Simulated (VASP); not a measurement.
Molecule: C3OH6, in a box.

```xyz
10
Lattice="14.7358 0.0000 0.0000 0.0000 15.2358 0.0000 0.0000 0.0000 15.7358" Properties=species:S:1:pos:R:3 pbc="T T T"
C     7.2685    6.7497    8.5776
C     7.7404    7.5954    7.3907
C     7.1476    8.9803    7.4002
O     7.7548   10.0037    7.1323
H     7.6584    5.7251    8.5131
H     6.1697    6.6902    8.6021
H     7.6034    7.1826    9.5313
H     8.8349    7.6864    7.3371
H     7.4067    7.1238    6.4472
H     6.0604    9.0260    7.6822
```

Base run:

```yaml
Program: VASP 6.6.1
Functional: rev-vdW-DF2
Potentials_or_basis: VASP PAW PBE potentials, release 64 (C, O, H)
Cutoff: 400 eV
k_mesh: 1 × 1 × 1
Occupations: gaussian, width 0.01 eV
Spin: no spin polarisation
```

Its results: gap between the frontier levels 3.75 eV; largest force 0.118 eV/Å.

Task: After a change of settings the same cell gave: gap between the frontier levels 3.62 eV; largest force 0.793 eV/Å. Which change was it?
A. functional from rev-vdW-DF2 to RPBE
B. functional from rev-vdW-DF2 to LDA; potentials or basis from VASP PAW PBE potentials, release 64 (C, O, H) to VASP PAW LDA potentials, release 64 (C, O, H)
C. functional from rev-vdW-DF2 to RPBE; dispersion from none to D3(BJ)

Result: B.

Caveats: the standard files for N, O and F lose accuracy on very short bonds; the PAW data sets were made with another functional, which shifts forces and pressure a little (some runs).

Time and hardware: 10 timed runs behind this (inputs of 10 atoms) took 34 s to 10 min of wall time each (median 47 s), on 4 MPI ranks of Intel Xeon 6975P-C (Granite Rapids). Among them: LDA single point, 34 s; PBE+D4 single point, 38 s; RPBE+D3(BJ) single point, 44 s; PBE single point, 45 s; PBE+D3(BJ) single point, 61 s; rev-vdW-DF2 single point, 10 min. Each time covers all that its run computed. The hosts were shared with other jobs, which can slow a run.
